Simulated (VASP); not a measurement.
# ThSb (P6_3/mmc) in VASP: further runs, part 2 of 2

VASP 6.6.1. Earlier steps stand in the parts before.

### Step 4. Relaxation of shape and atoms at fixed volume, PBEsol

This run uses another cell than the first one, of 32.18 Å³/atom.

INCAR

```
PREC = Accurate ; ENCUT = 600
EDIFF = 1E-7 ; ISMEAR = 0
SIGMA = 0.05 ; LREAL = False
LASPH = True ; NELM = 100
ALGO = Normal ; ISIF = 4
LWAVE = False ; LCHARG = False
GGA = PS ; IBRION = 2
NSW = 60 ; EDIFFG = -0.01
```

KPOINTS

```
regular mesh
0
Gamma
  10 10 6
```

POSCAR

```
ThSb
1.0
    4.3979150601      0.0000000000      0.0000000000
   -2.1989575301      3.8087061657      0.0000000000
    0.0000000000      0.0000000000      7.6835858579
Th Sb
2 2
Direct
    0.0000000000      0.0000000000      0.0000000000
    0.0000000000      0.0000000000      0.5000000000
    0.3333333333      0.6666666667      0.2500000000
    0.6666666667      0.3333333333      0.7500000000
```

Potentials or basis: VASP PAW PBE potentials, release 64 (Th, Sb).

The run is started by

```sh
> cat potpaw_PBE.64/Th/POTCAR potpaw_PBE.64/Sb/POTCAR > POTCAR
> mpirun -np 1 vasp_std > vasp.out
```

OUTCAR:

```text
PREC = Accurate
   ENCUT = 600
   EDIFF = 1E-7
   ISMEAR = 0
   LREAL = False
   LASPH = True
   NELM = 100
   ISIF = 4
   GGA = PS
   IBRION = 2
   NSW = 60
   EDIFFG = -0.01

 ion  position               nearest neighbor table
   1  0.000  0.000  0.000-   3 3.18   4 3.18   3 3.18   4 3.18   4 3.18   3 3.18
   2  0.000  0.000  0.500-   3 3.18   4 3.18   3 3.18   4 3.18   4 3.18   3 3.18
   3  0.333  0.667  0.250-   1 3.18   2 3.18   1 3.18   2 3.18   1 3.18   2 3.18
   4  0.667  0.333  0.750-   1 3.18   2 3.18   1 3.18   2 3.18   1 3.18   2 3.18

  LATTYP: Found a hexagonal cell.
 ALAT       =     4.3979150601
 C/A-ratio  =     1.7470973752

  Lattice vectors:

 A1 = (   4.3979150601,   0.0000000000,   0.0000000000)
 A2 = (  -2.1989575301,   3.8087061657,   0.0000000000)
 A3 = (   0.0000000000,   0.0000000000,   7.6835858579)

Analysis of symmetry for initial positions (statically):
=====================================================================
 Subroutine PRICEL returns:
 Original cell was already a primitive cell.

 Routine SETGRP: Setting up the symmetry group for a
 hexagonal supercell.

 Subroutine GETGRP returns: Found 24 space group operations
 (whereof 12 operations were pure point group operations)
 out of a pool of 24 trial point group operations.
[... 178 lines left out ...]
  -------------------------------------------------------------------------------------
  Total       -0.0249631     -0.0249631      0.3236641      0.0000000      0.0000000      0.0000000
  in kB       -0.3107569     -0.3107569      4.0291817      0.0000000      0.0000000      0.0000000
  external PRESSURE =       1.1358893 kB  Pullay stress =       0.0000000 kB
[... 63 lines left out ...]
--------------------------------------- Ionic step        3  -------------------------------------------

 number of electron      34.0000001 magnetization

 Free energy of the ion-electron system (eV)
  ---------------------------------------------------
  ext. energy  EPLUGINS =         0.00000000
  ---------------------------------------------------
  free energy    TOTEN  =       -28.47140294 eV

  energy without entropy =      -28.46996866  energy(sigma->0) =      -28.47068580

 E-fermi :   7.1727     XC(G=0): -10.1617

 val. band max:        7.1163941138   @ k =   0.2000   0.0000   0.5000
 cond. band min:       7.2133513253   @ k =   0.3000   0.0000   0.3333
 fundamental gap:      0.0969572115
 Fermi energy:         7.1726513632

 k-point     1 :       0.0000    0.0000    0.0000
  band No.  band energies     occupation
      1     -33.0014      2.00000
      2     -32.9718      2.00000
      3     -11.3586      2.00000
      4     -10.8287      2.00000
      5     -10.8287      2.00000
      6     -10.7441      2.00000
[... 565 lines left out ...]
     20       8.4451      0.00000
     21       8.4679      0.00000

 [... further k-points ...]

------------------------ aborting loop because EDIFF is reached ----------------------------------------

  FORCE on cell =-STRESS in cart. coord.  units (eV):
  Direction    XX          YY          ZZ          XY          YZ          ZX
  --------------------------------------------------------------------------------------
  -------------------------------------------------------------------------------------
  Total        0.0000682      0.0000682     -0.0177977     -0.0000000      0.0000000      0.0000000
  in kB        0.0008490      0.0008490     -0.2215569     -0.0000000      0.0000000      0.0000000
  external PRESSURE =      -0.0732863 kB  Pullay stress =       0.0000000 kB
[... 19 lines left out ...]
  FREE ENERGIE OF THE ION-ELECTRON SYSTEM (eV)
  ---------------------------------------------------
  free  energy   TOTEN  =       -28.4714029389 eV

  energy  without entropy=      -28.4699686614  energy(sigma->0) =      -28.47068580

 reached required accuracy - stopping structural energy minimisation
```

OSZICAR:

```text
N       E                     dE             d eps       ncg     rms          rms(c)
DAV:   1     0.364251307881E+03    0.36425E+03   -0.14567E+04  2352   0.161E+03
DAV:   2     0.274950846593E+02   -0.33676E+03   -0.33275E+03  3312   0.356E+02
DAV:   3    -0.270292087273E+02   -0.54524E+02   -0.53794E+02  3512   0.133E+02
[... 30 lines left out ...]
DAV:   2    -0.284724203476E+02    0.29656E-02   -0.15398E-02  2907   0.972E-01    0.164E-01
DAV:   3    -0.284714018112E+02    0.10185E-02   -0.39746E-03  3388   0.361E-01    0.104E-01
DAV:   4    -0.284714196046E+02   -0.17793E-04   -0.21190E-04  3013   0.100E-01    0.627E-02
DAV:   5    -0.284714034335E+02    0.16171E-04   -0.54380E-05  3243   0.450E-02    0.149E-02
DAV:   6    -0.284714029356E+02    0.49788E-06   -0.83251E-06  3551   0.171E-02    0.919E-03
DAV:   7    -0.284714029389E+02   -0.32946E-08   -0.29046E-07  2306   0.387E-03
   3 F= -.28471403E+02 E0= -.28470686E+02  d E =-.118412E-02
```

CONTCAR:

```text
ThSb
   1.00000000000000
     4.3820861207078599    0.0000000000000448    0.0000000000000000
    -2.1910430604037119    3.7949979020715894    0.0000000000000000
    -0.0000000000000000    0.0000000000000000    7.7391952979631560
  Th              Sb
     2     2
Direct
     0.0000000000000000    0.0000000000000000    0.0000000000000000
     0.0000000000000000    0.0000000000000000    0.5000000000000000
     0.3333333332999970    0.6666666667000030    0.2500000000000000
     0.6666666667000030    0.3333333332999970    0.7500000000000000

  0.00000000E+00  0.00000000E+00  0.00000000E+00
  0.00000000E+00  0.00000000E+00  0.00000000E+00
  0.00000000E+00  0.00000000E+00  0.00000000E+00
  0.00000000E+00  0.00000000E+00  0.00000000E+00
```

It took 3.5 min on 1 thread of Intel Xeon 6975P-C (Granite Rapids), shared host; peak memory 0.44 GiB.

What came out:

- Free energy: -28.4714 eV
- Energy gained by relaxing: 0.3 meV/atom
- Ionic steps: 3
- Pressure after relaxing: 0.0 GPa
- Band gap on the k mesh: zero (bands 17 and 18 overlap by 0.54 eV)

The path:
```csv
step,energy change (eV),largest force (eV/Å),pressure (GPa),volume (Å³)
1,0.0000,0.0000,0.11,128.70
2,-0.0008,0.0000,0.07,128.70
3,-0.0012,0.0000,-0.01,128.70
```

Final structure:
```
Th Sb
1.0
     4.38209    0.00000    0.00000
    -2.19104    3.79500    0.00000
     0.00000    0.00000    7.73920
Th Sb
2 2
Direct
  0.00000 0.00000 0.00000
  0.00000 0.00000 0.50000
  0.33333 0.66667 0.25000
  0.66667 0.33333 0.75000
```

Caveat: the PAW data sets were made with another functional, which shifts forces and pressure a little; spin-orbit coupling is left out, which moves the levels of the heavy elements.

### Step 5. Single point, PBEsol

INCAR

```
SYSTEM = ThSb
ALGO     = Normal         ! electronic algorithm
EDIFF    = 1E-6           ! SCF threshold, eV
ENCUT    = 520            ! plane-wave cutoff, eV
GGA      = PS             ! functional
ISIF     = 2              ! what is computed and relaxed
ISMEAR   = 0              ! smearing method
LASPH    = .TRUE.         ! aspherical terms in the spheres
LCHARG   = .FALSE.        ! write CHGCAR
LREAL    = .FALSE.        ! projectors in reciprocal space
LWAVE    = .FALSE.        ! write WAVECAR
NBANDS   = 25             ! bands
NELM     = 100            ! most SCF steps
PREC     = Accurate       ! precision mode
SIGMA    = 0.05           ! smearing width, eV
```

KPOINTS

```
k-points
0
G
  4 4 4
  0 0 0
```

POSCAR

```
ThSb
1.0
    4.6443215851      0.0000000000      0.0000000000
   -2.3221607926      4.0221004760      0.0000000000
    0.0000000000      0.0000000000      7.7383970592
Th Sb
2 2
Direct
    0.0000000000      0.0000000000      0.0000000000
    0.0000000000      0.0000000000      0.5000000000
    0.3333333333      0.6666666667      0.2500000000
    0.6666666667      0.3333333333      0.7500000000
```

Potentials or basis: VASP PAW PBE potentials, release 64 (Th, Sb).

The run is started by

```sh
> cat potpaw_PBE.64/Th/POTCAR potpaw_PBE.64/Sb/POTCAR > POTCAR
> mpirun -np 1 vasp_std > vasp.out
```

OUTCAR:

```text
SYSTEM = ThSb
   EDIFF = 1E-6
   ENCUT = 520
   GGA = PS
   ISIF = 2
   ISMEAR = 0
   LASPH = .TRUE.
   LREAL = .FALSE.
   NELM = 100
   PREC = Accurate

 ion  position               nearest neighbor table
   1  0.000  0.000  0.000-   3 3.31   4 3.31   3 3.31   4 3.31   4 3.31   3 3.31
   2  0.000  0.000  0.500-   3 3.31   4 3.31   3 3.31   4 3.31   4 3.31   3 3.31
   3  0.333  0.667  0.250-   1 3.31   2 3.31   1 3.31   2 3.31   1 3.31   2 3.31
   4  0.667  0.333  0.750-   1 3.31   2 3.31   1 3.31   2 3.31   1 3.31   2 3.31

[... 525 lines left out ...]
  --------------------------------------------------------------------------------------
  -------------------------------------------------------------------------------------
  Total       -6.1867805     -6.1867805     -6.1178752      0.0000000      0.0000000      0.0000000
  in kB      -68.5723577    -68.5723577    -67.8086324      0.0000000      0.0000000      0.0000000
  external PRESSURE =     -68.3177826 kB  Pullay stress =       0.0000000 kB

 VOLUME and BASIS-vectors are now :
 -----------------------------------------------------------------------------
  energy-cutoff  :      520.00
  volume of cell :      144.55
      direct lattice vectors                 reciprocal lattice vectors
     4.644321585  0.000000000  0.000000000     0.215316701  0.124313155  0.000000000
    -2.322160793  4.022100476  0.000000000     0.000000000  0.248626310  0.000000000
     0.000000000  0.000000000  7.738397059     0.000000000  0.000000000  0.129225729

 POSITION                                       TOTAL-FORCE (eV/Angst)
 -----------------------------------------------------------------------------------
      0.00000      0.00000      0.00000        -0.000000      0.000000      0.000000
      0.00000      0.00000      3.86920        -0.000000      0.000000      0.000000
     -0.00000      2.68140      1.93460        -0.000000      0.000000      0.000000
      2.32216      1.34070      5.80380         0.000000     -0.000000     -0.000000
 -----------------------------------------------------------------------------------
    total drift:                               -0.000000      0.000000     -0.000000

  FREE ENERGIE OF THE ION-ELECTRON SYSTEM (eV)
  ---------------------------------------------------
  free  energy   TOTEN  =       -28.0677032563 eV

  energy  without entropy=      -28.0638036193  energy(sigma->0) =      -28.06575344
```

stdout:

```text
POSCAR found type information on POSCAR ThSb
 POSCAR found :  2 types and       4 ions
 scaLAPACK will be used
 -----------------------------------------------------------------------------
|                                                                             |
|                                                                             |
|     You enforced a specific xc type in the INCAR file but a different       |
|     I HOPE YOU KNOW WHAT YOU ARE DOING!                                     |
|                                                                             |
 -----------------------------------------------------------------------------

 LDA part: xc-table for (Slater+PW92), standard interpolation
 POSCAR, INCAR and KPOINTS ok, starting setup
 FFT: planning ... GRIDC
 FFT: planning ... GRID_SOFT
 FFT: planning ... GRID
 WAVECAR not read
 entering main loop
```

Wall time 32 s (1 thread of Intel Xeon 6975P-C (Granite Rapids), shared host); peak memory 0.28 GiB.

What came out:

```
Free energy            : -28.0677 eV
Pressure               : -6.8 GPa
Band gap on the k mesh : zero (bands 17 and 18 overlap by 0.28 eV)
```

Stress tensor (GPa, compression positive):
```
-6.86  0.00  0.00
 0.00 -6.86  0.00
 0.00  0.00 -6.78
```

Levels at points of the mesh, in eV from the Fermi level:
```tsv
k point	band 15	band 16	band 17	band 18	band 19	band 20
(0.00, 0.00, 0.00)	-1.00	-0.93	-0.93	0.29	0.29	0.50
(0.50, 0.00, 0.00)	-1.70	-1.25	-1.23	0.89	0.95	1.14
(0.00, 0.00, 0.50)	-1.96	-1.96	0.16	0.16	0.72	0.72
(0.50, 0.00, 0.50)	-2.01	-2.01	-0.08	-0.08	1.02	1.02
```

Caveat: the k points lie up to 0.39 Å⁻¹ apart; the PAW data sets were made with another functional, which shifts forces and pressure a little; spin-orbit coupling is left out, which moves the levels of the heavy elements.

### Step 6. Summary

```csv
task,cell,k mesh,cutoff (eV),gap on the mesh (eV),pressure (GPa)
single point,"a = 4.929, b = 4.929, c = 6.870 Å, angles 90.0, 90.0, 120.0°, 4 atoms",4 × 4 × 4,520,none,-5.6
single point,"a = 4.387, b = 4.387, c = 7.723 Å, angles 90.0, 90.0, 120.0°, 4 atoms",10 × 10 × 6,520,none,0.0
relaxation of shape and atoms at fixed volume,"relaxed from a = 4.398, b = 4.398, c = 7.684 Å, angles 90.0, 90.0, 120.0°, 4 atoms",10 × 10 × 6,600,none,0.0
single point,"a = 4.644, b = 4.644, c = 7.738 Å, angles 90.0, 90.0, 120.0°, 4 atoms",4 × 4 × 4,520,none,-6.8
```

Alike in all rows: level PBEsol; potentials or basis VASP PAW PBE potentials, release 64 (Th, Sb); no spin polarisation; smearing gaussian 0.05 eV.

Caveats: some runs use coarse meshes; the PAW data sets were made with another functional, which shifts forces and pressure a little; spin-orbit coupling is left out, which moves the levels of the heavy elements.

Total energies depend on the potentials used, so only differences within one code and one set of settings carry meaning.
